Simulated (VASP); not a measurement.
Method: PBE GGA with D3 dispersion (Becke-Johnson damping), VASP's PBE PAW potentials (set 64) (plane waves; VASP).

VASP ran on this input.

INCAR:
```
! general
SYSTEM  = EuS
PREC    = Accurate
ENCUT   = 520   ! plane-wave cut-off (eV)
LREAL   = .FALSE.   ! projection in real space or not
LASPH   = .TRUE.

! electronic loop
EDIFF   = 1E-6   ! SCF stop (eV)
NELM    = 100
ALGO    = Normal   ! blocked Davidson
LMAXMIX = 6   ! l cut-off of mixed one-centre charges

! smearing
ISMEAR  = 0
SIGMA   = 0.05

! functional
GGA     = PE   ! PBE
IVDW    = 12   ! D3, Becke-Johnson

! ions
IBRION  = 2
NSW     = 60   ! most ionic steps
ISIF    = 3
EDIFFG  = -0.01   ! ionic stop

! output
LWAVE   = .FALSE.
LCHARG  = .FALSE.
```

POSCAR:
```
EuS
1
    0.0000000000     2.8996712958     2.8996712958
    2.8996712958    -0.0000000000     2.8996712958
    2.8996712958     2.8996712958     0.0000000000
Eu S
1 1
Direct
  0.0000000000   0.0000000000   0.0000000000
  0.5000000000   0.5000000000   0.5000000000
```

**KPOINTS**
```
K-points
0
Gamma
 7 7 7
0 0 0
```

POTCAR, in this order: Eu_2 S (PBE.64 set). Program: vasp_std.

Output

**OSZICAR**
```
       N       E                     dE             d eps       ncg     rms          rms(c)
DAV:   1     0.735605899380E+02    0.73561E+02   -0.58114E+03   464   0.112E+03
DAV:   2    -0.486869671376E+01   -0.78429E+02   -0.74752E+02   655   0.297E+02
DAV:   3    -0.107973994374E+02   -0.59287E+01   -0.56345E+01   708   0.653E+01
DAV:   4    -0.108865748305E+02   -0.89175E-01   -0.89023E-01   688   0.725E+00
DAV:   5    -0.108885186781E+02   -0.19438E-02   -0.19432E-02   714   0.103E+00    0.150E+01
DAV:   6    -0.106047625193E+02    0.28376E+00   -0.85329E-01   693   0.568E+00    0.103E+01
DAV:   7    -0.106213967814E+02   -0.16634E-01   -0.18617E-01   744   0.294E+00    0.302E+00
DAV:   8    -0.106221302033E+02   -0.73342E-03   -0.27443E-02   701   0.115E+00    0.124E-01
DAV:   9    -0.106224467301E+02   -0.31653E-03   -0.74022E-04   589   0.238E-01    0.111E-01
DAV:  10    -0.106227499963E+02   -0.30327E-03   -0.44629E-04   563   0.158E-01    0.752E-02
DAV:  11    -0.106227429252E+02    0.70711E-05   -0.58617E-05   733   0.572E-02    0.195E-02
DAV:  12    -0.106227437127E+02   -0.78747E-06   -0.26072E-06   553   0.134E-02
   1 F= -.11339963E+02 E0= -.11339963E+02  d E =-.113400E+02
```

File OUTCAR:
```
------------------------ aborting loop because EDIFF is reached ----------------------------------------
 Edisp (eV)   -0.71722
  FORCE on cell =-STRESS in cart. coord.  units (eV):
  Direction    XX          YY          ZZ          XY          YZ          ZX
  --------------------------------------------------------------------------------------
  Total       0.00246     0.00246     0.00246     0.00000     0.00000     0.00000
  in kB       0.08099     0.08099     0.08099     0.00000     0.00000     0.00000
  external pressure =        0.08 kB  Pullay stress =        0.00 kB
  volume of cell :       48.76
      direct lattice vectors                 reciprocal lattice vectors
     0.000000000  2.899671296  2.899671296    -0.172433338  0.172433338  0.172433338
     2.899671296  0.000000000  2.899671296     0.172433338 -0.172433338  0.172433338
     2.899671296  2.899671296  0.000000000     0.172433338  0.172433338 -0.172433338
  FREE ENERGIE OF THE ION-ELECTRON SYSTEM (eV)
  ---------------------------------------------------
  free  energy   TOTEN  =       -11.3399625192 eV

  energy  without entropy=      -11.3399625192  energy(sigma->0) =      -11.33996252

 reached required accuracy - stopping structural energy minimisation
```
(Selected blocks of OUTCAR.)

The 4f electrons are frozen in the core of the lanthanide potential, so 4f levels, which can set the real gap, and their magnetism are missing.

The compound is EuS in the rock salt structure. It was relaxed first, which changed the volume by -8 %. The start is the result of an earlier pass.
